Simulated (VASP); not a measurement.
VASP ran on this input.

**INCAR**
```
SYSTEM = GaAs
PREC = Accurate
ENCUT = 400
EDIFF = 1E-6
NELM = 100
ALGO = Normal
LREAL = .FALSE.
LASPH = .TRUE.
ISMEAR = 0
SIGMA = 0.05
GGA = PE
LMAXMIX = 4
LWAVE = .FALSE.
LCHARG = .FALSE.
ISIF = 2
```

File POSCAR:
```
GaAs
1
    0.0000000000     2.8250000000     2.8250000000
    2.8250000000     0.0000000000     2.8250000000
    2.8250000000     2.8250000000     0.0000000000
Ga As
1 1
Direct
  0.0000000000   0.0000000000   0.0000000000
  0.2500000000   0.2500000000   0.2500000000
```

### KPOINTS
```
Automatic mesh
0
Monkhorst-Pack
6 5 3
0 0 0
```

POTCAR, in this order: Ga_d As (PBE.64 set). Program: vasp_std.

Output of the run:

### standard output
```
 POSCAR found type information on POSCAR GaAs
 POSCAR found :  2 types and       2 ions
 Reading from existing POTCAR
 Reading from existing POTCAR
 LDA part: xc-table for (Slater+PW92), standard interpolation

 -----------------------------------------------------------------------------
|                                                                             |
|           W    W    AA    RRRRR   N    N  II  N    N   GGGG   !!!           |
|           W    W   A  A   R    R  NN   N  II  NN   N  G    G  !!!           |
|           W    W  A    A  R    R  N N  N  II  N N  N  G       !!!           |
|           W WW W  AAAAAA  RRRRR   N  N N  II  N  N N  G  GGG   !            |
|           WW  WW  A    A  R   R   N   NN  II  N   NN  G    G                |
|           W    W  A    A  R    R  N    N  II  N    N   GGGG   !!!           |
|                                                                             |
|     Your reciprocal lattice and k-lattice belong to different lattice       |
|     classes:                                                                |
|                                                                             |
|        The reciprocal lattice is body-centered cubic,                       |
|        whereas your k-lattice is triclinic.                                 |
|                                                                             |
|     Results are often still useful ...                                      |
|                                                                             |
 -----------------------------------------------------------------------------

 POSCAR, INCAR and KPOINTS ok, starting setup
 WAVECAR not read
 entering main loop
       N       E                     dE             d eps       ncg     rms          rms(c)
DAV:   1     0.720531058933E+02    0.72053E+02   -0.80926E+03  1186   0.164E+03
DAV:   2    -0.289687453195E+01   -0.74950E+02   -0.72227E+02  1275   0.290E+02
DAV:   3    -0.823973522354E+01   -0.53429E+01   -0.53213E+01  1475   0.696E+01
DAV:   4    -0.832289390777E+01   -0.83159E-01   -0.83127E-01  1370   0.958E+00
DAV:   5    -0.832431428542E+01   -0.14204E-02   -0.14202E-02  1499   0.102E+00    0.295E+00
DAV:   6    -0.817425151832E+01    0.15006E+00   -0.27060E-01  1759   0.982E+00    0.179E+00
DAV:   7    -0.815397593151E+01    0.20276E-01   -0.78371E-02  1561   0.222E+00    0.578E-01
DAV:   8    -0.815491285459E+01   -0.93692E-03   -0.11243E-02  1375   0.147E+00    0.109E-01
DAV:   9    -0.815535302372E+01   -0.44017E-03   -0.11583E-03  1408   0.466E-01    0.541E-02
DAV:  10    -0.815542491466E+01   -0.71891E-04   -0.88642E-05  1509   0.111E-01    0.295E-02
DAV:  11    -0.815548182258E+01   -0.56908E-04   -0.87593E-05  1260   0.795E-02    0.336E-03
DAV:  12    -0.815548217928E+01   -0.35670E-06   -0.13764E-06  1116   0.193E-02
   1 F= -.81554822E+01 E0= -.81554822E+01  d E =-.648352E-11
```

**OUTCAR**
```
------------------------ aborting loop because EDIFF is reached ----------------------------------------
  FORCE on cell =-STRESS in cart. coord.  units (eV):
  Direction    XX          YY          ZZ          XY          YZ          ZX
  --------------------------------------------------------------------------------------
  Total        1.0500324      1.0500324      1.0500324      0.0000000      0.0000000      0.0000000
  in kB       37.3102314     37.3102314     37.3102314      0.0000000      0.0000000      0.0000000
  external PRESSURE =      37.3102314 kB  Pullay stress =       0.0000000 kB
  volume of cell :       45.09
      direct lattice vectors                 reciprocal lattice vectors
     0.000000000  2.825000000  2.825000000    -0.176991150  0.176991150  0.176991150
     2.825000000  0.000000000  2.825000000     0.176991150 -0.176991150  0.176991150
     2.825000000  2.825000000  0.000000000     0.176991150  0.176991150 -0.176991150
  FREE ENERGIE OF THE ION-ELECTRON SYSTEM (eV)
  ---------------------------------------------------
  free  energy   TOTEN  =        -8.1554821793 eV

  energy  without entropy=       -8.1554821793  energy(sigma->0) =       -8.15548218
```
(Selected blocks of OUTCAR.)

### Question
Read the log: what went wrong, and how is it fixed?

### Answer
The cause: the mesh has unequal divisions along equivalent axes and breaks the lattice's symmetry. The run ends without an error. Against the sound run, the energy per atom (σ→0) increases by 0.034 eV/atom; the pressure rises by 0.34 GPa; the band gap, read on the mesh points alone, goes up by 0.64 eV, because this mesh also misses Γ, where both band edges lie. To mend it, correct KPOINTS.
**KPOINTS**
```
Automatic mesh
0
Gamma
6 6 6
0 0 0
```
The mended run (PBE GGA, plane waves, VASP's PBE PAW potentials (set 64)) converges, and its OSZICAR ends with
```
   1 F= -.82238594E+01 E0= -.82238594E+01  d E =-.140983E-10
```

The compound is GaAs in the zinc blende structure. The cell was not relaxed at this level.
